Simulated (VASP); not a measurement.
Input:

```yaml
crystal:
  lattice:
    - [5.40122, 0.00000, 0.00000]
    - [0.00000, 5.40122, 0.00000]
    - [0.00000, 0.00000, 5.40122]
  atoms:
    - { symbol: Fe, position: [0.00000, 0.50000, 0.50000] }
    - { symbol: Fe, position: [0.50000, 0.00000, 0.50000] }
    - { symbol: Fe, position: [0.00000, 0.00000, 0.00000] }
    - { symbol: Fe, position: [0.50000, 0.50000, 0.00000] }
    - { symbol: S, position: [0.61454, 0.88546, 0.11454] }
    - { symbol: S, position: [0.11454, 0.61454, 0.88546] }
    - { symbol: S, position: [0.61454, 0.61454, 0.61454] }
    - { symbol: S, position: [0.38546, 0.38546, 0.38546] }
    - { symbol: S, position: [0.88546, 0.11454, 0.61454] }
    - { symbol: S, position: [0.88546, 0.38546, 0.11454] }
    - { symbol: S, position: [0.11454, 0.88546, 0.38546] }
    - { symbol: S, position: [0.38546, 0.11454, 0.88546] }
```

These are r2SCAN meta-GGA, VASP's PBE PAW potentials (set 64) (plane waves; VASP) values and carry that method's errors. Numerical set-up: 400 eV cut-off, 9×9×9 Γ-centred mesh, Gaussian smearing of 0.010 eV, potentials Fe S.

Problem. Give the direction-averaged independent-particle dielectric function (no local fields, no excitons; a broadening of 0.1 eV leaves a tail below the gap, and fine structure carries the noise of the k-mesh).

Solution. 
| ħω (eV) | ε₁ | ε₂ |
|---|---|---|
| 0.00 | 15.13 | 0.00 |
| 0.20 | 15.18 | 0.05 |
| 0.40 | 15.33 | 0.10 |
| 0.60 | 15.59 | 0.16 |
| 0.90 | 16.24 | 0.28 |
| 1.10 | 16.91 | 0.41 |
| 1.30 | 17.83 | 0.64 |
| 1.50 | 19.12 | 1.00 |
| 1.80 | 22.46 | 2.64 |
| 2.00 | 24.98 | 6.06 |
| 2.20 | 25.71 | 11.84 |
| 2.40 | 22.75 | 17.34 |
| 2.70 | 14.90 | 20.59 |
| 2.90 | 10.00 | 19.44 |
| 3.10 | 7.13 | 17.41 |
| 3.30 | 5.93 | 14.38 |
| 3.60 | 6.93 | 13.95 |
| 3.80 | 6.38 | 14.45 |
| 4.00 | 5.13 | 15.37 |
| 4.20 | 2.16 | 14.37 |
| 4.50 | 1.53 | 11.91 |
| 4.70 | 1.76 | 10.62 |
| 4.90 | 1.87 | 10.70 |
| 5.10 | 1.55 | 9.80 |
| 5.40 | 1.32 | 9.67 |
| 5.60 | 1.48 | 9.44 |
| 5.80 | 1.40 | 9.31 |
| 6.00 | 0.71 | 9.50 |
| 6.30 | -0.34 | 8.71 |
| 6.50 | -1.20 | 7.75 |
| 6.70 | -0.78 | 6.04 |
| 7.00 | 0.78 | 5.62 |
ε₂ peaks at 2.8 eV (height 20.6); ε₁(0) averages 15.13, so the electronic refractive index below the gap tends to √15.13 = 3.89.

The compound is FeS2 in the pyrite structure. It was relaxed first. The run is not spin-polarised, so no magnetic state was tried.
